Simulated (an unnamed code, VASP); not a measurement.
## SiSe2 (1T-SiSe2, 1 layer): VASP beside the unnamed code

Aim: how closely do two programs agree when they are given the same cell, functional and k mesh? The structure shown is the start of the unnamed-code relaxation below; VASP solves that cell, so the two are compared at the walk's first step.

Main program and level: unnamed code; plane waves, with VASP 6.6.1 beside it; PBE and PBE with D3(BJ).

### Step 1. Set-up

The cell holds 3 atoms: 2 Se and 1 Si. Its edges and angles: a = 3.510 Å, b = 3.510 Å, c = 18.808 Å, α = 90.0°, β = 90.0°, γ = 120.0°. Vacuum lies along c.

### Step 2. The unnamed code: relaxation, PBE

The unnamed code runs on its default PAW (the set named soft_2) files.

The two programs are compared at the cell with which this relaxation starts, whose forces are those of its first step.

File input.yaml:

```yaml
crystal:
  lattice:
    - [3.51, 0.0, 0.0]
    - [-1.755, 3.0397491673, 0.0]
    - [0.0, 0.0, 18.8080497781]
  atoms:
    - { symbol: Se, position: [0.6666666667, 0.3333333333, 0.4519341506] }
    - { symbol: Si, position: [0.0, 0.0, 0.5] }
    - { symbol: Se, position: [0.3333333333, 0.6666666667, 0.5480658494] }
kpoints:
  mp_grid: { grid: [12, 12, 1] }
hamiltonian:
  xc: pbe
scf:
  occupations: { method: fermi_dirac, width: 0.05 }
  convergence: { dr2_threshold: 1.0e-08 }
efield:
  axis: 3
  dipole_correction: true
  ramp_position: 0.97
  ramp_width: 0.04
relax:
  f_tol: 0.01
  cell: { fix: [c, alpha, beta] }
output:
  write_potential: true
  write_density: true
  volumetric_format: npy
```

Run with:

```bash
> dft run input.yaml --threads 4 --pin off --max-ram 16384MiB --backend cpu --events-out ev --progress --plain --runs-dir out
```

Numbers of over 12 decimals in the logs are rounded to 6 here.

The program printed:

```text
Warning: relax.cell: scf.convergence.dr2_threshold = 1e-8 eV is looser than the 3e-10 eV advised for a relaxation that steers and ends on the stress (1e-10 eV for each atom of the cell: 3). What an SCF threshold leaves in a stress goes as its square root, and in the free energy as the threshold itself, and one threshold admits the most on a small cell: [figures from the program's tests cut] Set scf.convergence.dr2_threshold to 3e-10 eV or tighter. The threshold is an SCF's pass mark: one that does not reach it within its budget of iterations ends unconverged, or closes short of it on a stop that the run arms, and scf.convergence.dr2_threshold's page says what that costs each kind of run
Engine: dft, aarch64-unknown-linux-gnu
Pseudopotentials: kind: paw
Pseudopotential: Se, paw, valence charge 16, recommended cutoff 420 eV (normal), Se.paw
Pseudopotential: Si, paw, valence charge 4, recommended cutoff 420 eV (normal), Si.paw
Functional definition: PBE
  parameter kappa = 0.804
  parameter beta = 0.066725
  exchange = pbe_x(kappa = kappa, mu = beta*pi^2/3)
  correlation = pbe_c(beta = beta)
Crystal: 3 atoms, lattice volume = 200.673 Å³
Basis set: ecut = 420 eV, 3897 PW (Γ), exchange–correlation on 48×48×256 points (8 copies of the dense FFT grid, shifted against one another)
Bands: 22, of which v1, the nominal top of the filled ones, is band 18 counted from 1 (17 counted from 0)
Symmetry: 6 space group operations
k-points: 19 of 144 (time reversal used)
Non-local potential: Se, projectors of the file, l = 0: 2, l = 1: 2, l = 2: 3, l = 3: 1
Non-local potential: Si, projectors of the file, l = 0: 2, l = 1: 2, l = 2: 2
PAW form: soft (Blöchl's): semilocal exchange-correlation on the pseudo side does not see the compensation charge
PAW one-centre angular grid: Se, 590 points (default); XC on 64 Gauss nodes
PAW one-centre angular grid: Si, 110 points (default); XC on 64 Gauss nodes
Initial density: superposition of atomic densities (neutral atoms: chi_scale 0, normalization atom), corrected by the library's trained network
Initial wavefunctions: pseudopotential atomic-orbital guess
Functional: x = pbe(κ = 0.804, μ = 0.219515), c = pbe(β = 0.066725)
SCF iter   1: F=—  HF=-11571.200634 eV  |F-HF|=—  |Δ(HF+E_count)|=         —  Δρ=2.72e-3  dr2=1.39e-2  ethr=1.77e-3  p=-0.000 e·Å  D=-1.11e-4 V/Å  ΔV_dip=0.00 eV  dr2_dipole=1.58e-7  V_vac-E_F(+/−)=4.49/4.48 eV  ⟨swp⟩=8.5  Hψ=2528  notcnv=0
efield: sawtooth ramp at fractional position 0.9700 (set: `efield.ramp_position`, or a place that a band, a saddle search or an elastic batch's reference lends), width 0.0400; the density the first Hamiltonian is built on has a dipole p = -0.000 e·Å; the dipole correction subtracts the counter field D = -1.11e-4 V/Å, which shifts the + side's vacuum level by +0.00 eV against the − side's; the planar-averaged density in the ramp window peaks in size at 1.7e-5 e/Å³
preconditioner: auto → none  [insulator: Δε(μ)=1.001 eV  Ē_g=11.479 eV  σ=0.050 eV  W_gap=1.00  n_scr=12 (ndim 8)  ℏωp=10.5 eV  f_vac=0.706  D(μ)=0.00/eV (n_scr^D=0)  ε∞_Penn≈1.8]
SCF iter   2: F=—  HF=-11571.198035 eV  |F-HF|=—  |Δ(HF+E_count)|=   2.60e-3  Δρ=1.14e-3  dr2=1.86e-3  ethr=3.86e-5  p=0.000 e·Å  D=1.56e-4 V/Å  ΔV_dip=-0.00 eV  dr2_dipole=1.09e-6  V_vac-E_F(+/−)=4.46/4.46 eV  ⟨swp⟩=3.3  Hψ=911  notcnv=0
SCF iter   3: F=—  HF=-11571.199588 eV  |F-HF|=—  |Δ(HF+E_count)|=   1.55e-3  Δρ=4.28e-4  dr2=5.10e-4  ethr=5.17e-6  p=-0.001 e·Å  D=-7.88e-4 V/Å  ΔV_dip=0.01 eV  dr2_dipole=1.40e-5  V_vac-E_F(+/−)=4.54/4.53 eV  ⟨swp⟩=3.6  Hψ=820  notcnv=0
SCF iter   4: F=—  HF=-11571.199760 eV  |F-HF|=—  |Δ(HF+E_count)|=   1.72e-4  Δρ=1.67e-4  dr2=3.30e-4  ethr=1.42e-6  p=0.002 e·Å  D=1.75e-3 V/Å  ΔV_dip=-0.03 eV  dr2_dipole=7.40e-5  V_vac-E_F(+/−)=4.50/4.54 eV  ⟨swp⟩=2.6  Hψ=639  notcnv=0
SCF iter   5: F=—  HF=-11571.199719 eV  |F-HF|=—  |Δ(HF+E_count)|=   4.07e-5  Δρ=9.83e-5  dr2=6.51e-5  ethr=9.17e-7  p=-0.001 e·Å  D=-7.70e-4 V/Å  ΔV_dip=0.01 eV  dr2_dipole=1.32e-5  V_vac-E_F(+/−)=4.53/4.52 eV  ⟨swp⟩=2.0  Hψ=485  notcnv=0
SCF iter   6: F=—  HF=-11571.199739 eV  |F-HF|=—  |Δ(HF+E_count)|=   1.98e-5  Δρ=4.16e-5  dr2=3.60e-6  ethr=1.81e-7  p=-0.000 e·Å  D=-1.40e-4 V/Å  ΔV_dip=0.00 eV  dr2_dipole=3.40e-7  V_vac-E_F(+/−)=4.53/4.53 eV  ⟨swp⟩=2.1  Hψ=488  notcnv=0
SCF iter   7: F=—  HF=-11571.199729 eV  |F-HF|=—  |Δ(HF+E_count)|=   9.69e-6  Δρ=1.08e-5  dr2=2.84e-7  ethr=9.99e-9  p=-0.000 e·Å  D=-4.04e-5 V/Å  ΔV_dip=0.00 eV  dr2_dipole=1.36e-8  V_vac-E_F(+/−)=4.53/4.53 eV  ⟨swp⟩=2.8  Hψ=883  notcnv=0
[...]
SCF 6 converged in 8 iterations: F = -11574.964091 eV  dr2 = 2.31e-9
relax step   6: F+E_penalty+E_count = -11574.96409087 eV  Δ(F+E_penalty+E_count) = -1.048e-3 eV  max|allowed force component| = 1.533e-2 eV/Å  Δτ_max = 0.0070 Å  P = -0.050 GPa  Ω = 200.752 Å³  energy of the carried Pulay correction = -3.061e-6 eV  fix = [c, alpha, beta]  reactions: c -0.033 GPa  (8 SCF iters, accepted)
[...]
relax step   7: F+E_penalty+E_count = -11574.96417247 eV  Δ(F+E_penalty+E_count) = -8.160e-5 eV  max|allowed force component| = 4.199e-4 eV/Å  Δτ_max = 0.0006 Å  P = -0.000 GPa  Ω = 200.437 Å³  energy of the carried Pulay correction = +9.174e-6 eV  fix = [c, alpha, beta]  reactions: c +0.003 GPa  (6 SCF iters, accepted)
[...]
relax step   8: F+E_penalty+E_count = -11574.96416510 eV  Δ(F+E_penalty+E_count) = +7.371e-6 eV  max|allowed force component| = 4.177e-4 eV/Å  Δτ_max = 0.0000 Å  P = -0.003 GPa  Ω = 200.437 Å³  fix = [c, alpha, beta]  reactions: c +0.001 GPa  stress off target by 4.31e-3 GPa on what of the cell is left free  SCF on the basis re-selected at this cell (its energy is not comparable with the rows above)  (3 SCF iters)
basis re-selected at this cell: Δ(F+E_penalty+E_count) = +7.371e-6 eV, ΔP = -0.002 GPa vs the last step (what re-selecting the basis moved, of the pressure what is left beyond the Pulay correction that the steps carried, after the strain that the cell walked since its last selection, with what the two solves' SCF thresholds leave and, on support functions, any second-order correction that the steps lacked; it is no m [...]
SCF converged after 3 iterations
Free energy (F): -11574.964165 eV
Harris-Foulkes:  -11574.964165 eV  (|F-HF|=3.02e-9)
Internal energy: -11574.963839 eV  (E = F + TS)
E sigma→0 (E₀):  -11574.964002 eV
Entropy (-TS):   -0.000326 eV (-0.109 meV/atom)
Fermi energy:    -1.004052 eV
Dipole field:    D = 0.000032 V/Å  (p = 0.000036 e·Å, saw-weighted, corrected)
Work function:   Φ+ = 5.3955 eV   Φ− = 5.3961 eV
Levels:          The Fermi level and band energies are counted from a zero that moves with the ramp; work functions are not
--- Per-component energies (eV) ---
  E_band       = -1075.890702
  E_kinetic    = 279.834201
  E_local      = -23526.134240  (includes V_loc(G=0)·N_el)
  E_nonlocal   = -1167.895780
  E_hartree    = 11573.391852
  E_xc         = -264.387813
  E_vxc        = -244.254886  (∫ρ·V_xc dr)
  E_paw        = -4334.911223  (= ΣΔE_a)
  E_vpaw       = 435.778459  (= ΣTr[D̂ρ^β])
  E_aug_tail   = -0.001201  (compensation charges beyond the density's cutoff)
  E_efield     = 0.000000  (sawtooth field / dipole correction)
  E_vefield    = -0.000218  (∫n·V_field dr)
  E_ewald      = 5865.140365
  E_smearing   = -0.000326  (= −TS)
  E_closure    = 0.000000  (closes the sum)
  Σ components = -11574.964165   (vs F -11574.964165, Δ=0.00e0)
--- Forces (eV/Å), atoms counted from 1 ---
  atom   1  Se    -0.00000000     0.00000000    -0.00041613
  atom   2  Si     0.00000000    -0.00000000    -0.00000858
  atom   3  Se     0.00000000    -0.00000000     0.00041425
  max |Σ_I F_I| component: 1.05e-5 eV/Å
--- Stress (GPa, compression-positive) ---
       -0.004311       0.000000       0.000000
        0.000000      -0.004311      -0.000000
        0.000000      -0.000000       0.000988
  P = ⅓ Tr σ = -0.0025 GPa (-0.025 kbar)
--- Band table (eV; the first three rows and the last of 19) ---
  k-point 0: bands = [... 14 lower, -1.7792, -1.7792, -1.5868, -1.5868, 0.9663, 2.2260, 3.0636, 3.0636]
  k-point 1: bands = [... 14 lower, -2.6305, -2.2560, -1.9273, -1.3209, 1.5007, 2.5991, 3.0767, 3.2334]
  k-point 2: bands = [... 14 lower, -2.9058, -2.8619, -2.5311, -1.2756, 1.4354, 2.8444, 3.6931, 4.0406]
  k-point 18: bands = [... 14 lower, -5.9837, -5.5573, -2.4808, -2.4808, 0.7698, 4.2412, 4.2412, 5.2798]
--- Relaxed structure (7 steps of the walk, 7 accepted, 1 SCFs on fresh bases) ---
  F+E_penalty+E_count = -11574.96416510 eV   max|allowed force component| = 4.177e-4 eV/Å   (the final SCF, on the basis selected at the relaxed cell)
  cell:  # Å, volume = 200.4370 Å³
    - [3.507936, 0, 0]
    - [-1.753968, 3.037962, 0]
    - [0, 0, 18.8080497781]
  atoms:
    - { symbol: Se, position: [0.666667, 0.333333, 0.423609] }
    - { symbol: Si, position: [0, 0, 0.500000] }
    - { symbol: Se, position: [0.333333, 0.666667, 0.576391] }
```

Run time: 20 s. Hardware: 4 threads of Arm Neoverse V1, shared host; peak memory 0.48 GiB.

### Step 3. VASP: single point, PBE, start cell

The same cell, functional, mesh and smearing now go to VASP, with its own data sets.

Lines of VASP's logs that name or quote its potential files are left out.

File INCAR:

```
SYSTEM = SiSe2
PREC = Accurate
ENCUT = 400
EDIFF = 1E-06
NELM = 120
ISMEAR = -1
SIGMA = 0.05
LREAL = .FALSE.
ALGO = Normal
GGA = PE
NBANDS = 14
LORBIT = 11
LWAVE = .FALSE.
LCHARG = .FALSE.
ISIF = 2
LDIPOL = .TRUE.
IDIPOL = 3
DIPOL = 0.5 0.5 0.5
LVHAR = .TRUE.
LASPH = .TRUE.
GGA_COMPAT = .FALSE.
EFERMI = MIDGAP
NELMDL = -8
KPAR = 2
```

File POSCAR:

```
SiSe2
1.0
    3.5100000000      0.0000000000      0.0000000000
   -1.7550000000      3.0397490000      0.0000000000
    0.0000000000      0.0000000000     18.8080500000
Se Si
2 1
Direct
    0.6666667215      0.3333334430      0.4519341452
    0.3333332785      0.6666665570      0.5480658548
    0.0000000000      0.0000000000      0.5000000000
```

File KPOINTS:

```
Automatic mesh
0
Gamma
12 12 1
0 0 0
```

Potentials, in the order of the species: Se and Si (PBE family, release 64).

Run with:

```bash
> mpirun -np 2 vasp_std
```

The program printed:

```text
[banner, memory and clock lines left out]
running    2 mpi-ranks, on    1 nodes
 distrk:  each k-point on    1 cores,    2 groups
 distr:  one band on    1 cores,    1 groups

 POSCAR found type information on POSCAR SeSi
 POSCAR found :  2 types and       3 ions
 LDA part: xc-table for (Slater+PW92), standard interpolation
 POSCAR, INCAR and KPOINTS ok, starting setup
 FFT: planning ... GRIDC
 FFT: planning ... GRID_SOFT
 FFT: planning ... GRID
 WAVECAR not read
 entering main loop
       N       E                     dE             d eps       ncg     rms          rms(c)
DAV:   1     0.115087803210E+03    0.11509E+03   -0.46954E+03   540   0.676E+02
DAV:   2     0.944110321969E+00   -0.11414E+03   -0.10511E+03   884   0.148E+02
DAV:   3    -0.972391592394E+01   -0.10668E+02   -0.10467E+02   730   0.561E+01
DAV:   4    -0.997194671249E+01   -0.24803E+00   -0.24679E+00   682   0.994E+00
DAV:   5    -0.997919108797E+01   -0.72444E-02   -0.72432E-02   756   0.163E+00
DAV:   6    -0.997938576515E+01   -0.19468E-03   -0.19467E-03   736   0.255E-01
DAV:   7    -0.997939058898E+01   -0.48238E-05   -0.48236E-05   776   0.358E-02
DAV:   8    -0.997939078444E+01   -0.19546E-06   -0.19533E-06   636   0.654E-03    0.103E+01
DAV:   9    -0.970794751215E+01    0.27144E+00   -0.23763E-01   694   0.303E+00    0.604E+00
DAV:  10    -0.962656328134E+01    0.81384E-01   -0.33026E-01   712   0.339E+00    0.646E-01
DAV:  11    -0.962269977390E+01    0.38635E-02   -0.30978E-02   676   0.121E+00    0.294E-01
DAV:  12    -0.962257656948E+01    0.12320E-03   -0.19158E-03   758   0.268E-01    0.151E-01
DAV:  13    -0.962235021206E+01    0.22636E-03   -0.49646E-04   700   0.146E-01    0.475E-02
DAV:  14    -0.962234826543E+01    0.19466E-05   -0.11583E-04   756   0.640E-02    0.453E-02
DAV:  15    -0.962250472427E+01   -0.15646E-03   -0.96663E-05   664   0.462E-02    0.364E-02
DAV:  16    -0.962261248494E+01   -0.10776E-03   -0.38375E-05   640   0.268E-02    0.272E-02
DAV:  17    -0.962267249587E+01   -0.60011E-04   -0.64357E-06   684   0.133E-02    0.119E-02
DAV:  18    -0.962270427452E+01   -0.31779E-04   -0.28379E-06   652   0.742E-03    0.242E-03
DAV:  19    -0.962272459211E+01   -0.20318E-04   -0.20958E-06   562   0.454E-03    0.368E-03
DAV:  20    -0.962273477408E+01   -0.10182E-04   -0.10309E-06   604   0.264E-03    0.206E-03
DAV:  21    -0.962274503090E+01   -0.10257E-04   -0.39148E-07   606   0.174E-03    0.111E-03
DAV:  22    -0.962275383091E+01   -0.88000E-05   -0.33095E-07   552   0.149E-03    0.611E-04
DAV:  23    -0.962275635096E+01   -0.25200E-05   -0.11543E-07   526   0.854E-04    0.347E-04
DAV:  24    -0.962275727772E+01   -0.92677E-06   -0.64444E-08   470   0.542E-04
   1 F= -.96227573E+01 E0= -.96227556E+01  d E =-.330983E-05
```

Parts of OUTCAR (step 3):

```text
ion  position               nearest neighbor table
   1  0.667  0.333  0.452-   3 2.22   3 2.22   3 2.22   2 2.72   2 2.72   2 2.72
   2  0.333  0.667  0.548-   3 2.22   3 2.22   3 2.22   1 2.72   1 2.72   1 2.72
   3  0.000  0.000  0.500-   2 2.22   1 2.22   1 2.22   2 2.22   1 2.22   2 2.22

  LATTYP: Found a hexagonal cell.
 ALAT       =     3.5100000000
 C/A-ratio  =     5.3584188034

 Subroutine GETGRP returns: Found 12 space group operations
 (whereof 12 operations were pure point group operations)

The static configuration has the point symmetry D_3d.

 Found     19 irreducible k-points:

   k-points           NKPTS =     19   k-points in BZ     NKDIM =     19   number of bands    NBANDS=     14

   dimension x,y,z NGX =    24 NGY =   24 NGZ =  126
   dimension x,y,z NGXF=    48 NGYF=   48 NGZF=  252

   ENCUT  =  400.0 eV  29.40 Ry    5.42 a.u.   5.72  5.72 30.67*2*pi/ulx,y,z

   NELECT =      16.0000    total number of electrons

 k-points in reciprocal lattice and weights: Automatic mesh
   0.00000000  0.00000000  0.00000000       0.007
   0.08333333  0.00000000  0.00000000       0.042
   0.16666667 -0.00000000  0.00000000       0.042
   0.25000000 -0.00000000  0.00000000       0.042
   0.33333333 -0.00000000  0.00000000       0.042
   0.41666667 -0.00000000  0.00000000       0.042
   0.50000000 -0.00000000  0.00000000       0.021
   0.08333333  0.08333333  0.00000000       0.042
   0.16666667  0.08333333  0.00000000       0.083
[...]
0.33333333  0.25000000  0.00000000       0.083
   0.33333333  0.33333333  0.00000000       0.014

 dipolmoment           0.000000      0.000000     -0.000000 electrons x Angstroem

 average (electrostatic) potential at core
       1 -60.5081       2 -60.5081       3 -92.1484

 E-fermi :  -1.3627

 k-point     1 :       0.0000    0.0000    0.0000
  band No.  band energies     occupation
    ...
      4      -5.6316      2.00000
      5      -5.6315      2.00000
      6      -5.2502      2.00000
      7      -5.2501      2.00000
      8      -2.8132      2.00000
      9      -0.9419      0.00044
     10       0.3359      0.00000
     11       2.5400      0.00000
     12       2.5400      0.00000
     13       2.5886      0.00000
    ...

 k-point     2 :       0.0833    0.0000    0.0000
  band No.  band energies     occupation
    ...
      4      -6.6135      2.00000
      5      -6.3673      2.00000
      6      -5.1491      2.00000
      7      -4.4972      2.00000
      8      -2.2989      2.00000
      9      -0.2964      0.00000
     10       0.5182      0.00000
     11       1.9060      0.00000
     12       2.3799      0.00000
     13       2.7567      0.00000
    ...

 k-point     3 :       0.1667   -0.0000    0.0000
  band No.  band energies     occupation
    ...
      4      -7.1594      2.00000
      5      -6.7809      2.00000
      6      -5.4946      2.00000
      7      -3.7218      2.00000
      8      -1.9208      1.99997
      9       0.4063      0.00000
     10       1.0245      0.00000
     11       2.1166      0.00000
     12       2.3440      0.00000
     13       2.8365      0.00000
    ...

  Total       16.8788139     16.8788121     12.6078973      0.0000000      0.0000000     -0.0000000
  in kB      134.7608981    134.7608832    100.6617862      0.0000000      0.0000000     -0.0000000
  external PRESSURE =     123.3945225 kB  Pullay stress =       0.0000000 kB

  energy-cutoff  :      400.00
  volume of cell :      200.67
      direct lattice vectors                 reciprocal lattice vectors
     3.510000000  0.000000000  0.000000000     0.284900285  0.164487265  0.000000000
    -1.755000000  3.039749000  0.000000000     0.000000000  0.328974530  0.000000000
     0.000000000  0.000000000 18.808050000     0.000000000  0.000000000  0.053168723

 POSITION                                       TOTAL-FORCE (eV/Angst)
 -----------------------------------------------------------------------------------
      1.75500      1.01325      8.50000         0.000000     -0.000000     -6.987492
      0.00000      2.02650     10.30805        -0.000000      0.000000      6.987492
      0.00000      0.00000      9.40403         0.000000      0.000000      0.000000
 -----------------------------------------------------------------------------------
    total drift:                               -0.000000      0.000000     -0.000000

  FREE ENERGIE OF THE ION-ELECTRON SYSTEM (eV)
  ---------------------------------------------------
  free  energy   TOTEN  =        -9.6227572777 eV

  energy  without entropy=       -9.6227539679  energy(sigma->0) =       -9.62275562

 vacuum level on the upper side and lower side of the slab         3.161         3.161

 total charge
# of ion       s       p       d       tot
------------------------------------------
    1        1.475   2.558   0.119   4.152
    2        1.475   2.558   0.119   4.152
    3        0.709   0.970   0.000   1.680
--------------------------------------------------
tot          3.659   6.086   0.238   9.984

[... 3 further parts left out ...]
```

### Step 4. Side by side

Known differences besides the potentials themselves: the data sets hold 36 valence electrons in the unnamed code (on its default PAW (the set named soft_2) files) and 16 in VASP; the cutoff is 420 eV in the unnamed code and 400 eV in VASP. Total energies have different zeros and are not compared.

Forces (eV/Å; atoms numbered as in POSCAR):

| atom | unnamed code x, y, z | VASP x, y, z |
| --- | --- | --- |
| Se1 | 0.000, 0.000, -6.942 | 0.000, 0.000, -6.987 |
| Se2 | 0.000, 0.000, 6.942 | 0.000, 0.000, 6.987 |
| Si3 | 0.000, 0.000, 0.000 | 0.000, 0.000, 0.000 |

The forces differ by 21 meV/Å r.m.s., which is 0.6 % of the r.m.s. force of 3.294 eV/Å (both taken over all components). Where the cell holds vacuum, a pressure given here is an average over it and none of the material.

(Continued in part 2 of 2.)

[Lines on the potential files, build, host, timing and source positions are cut from VASP's logs without a mark.]

[Logs are printed without paths, hosts, clocks, repeated set-up lines and the standing remarks that a program may print on its own settings, such as how far it seeks lower states.]

[Hosts, paths, dates, database ids (printed as entryN), source tags and the programs' standing remarks are cut or masked in the printed files.]

[VASP runs that did not converge can be left out without a line of their own.]
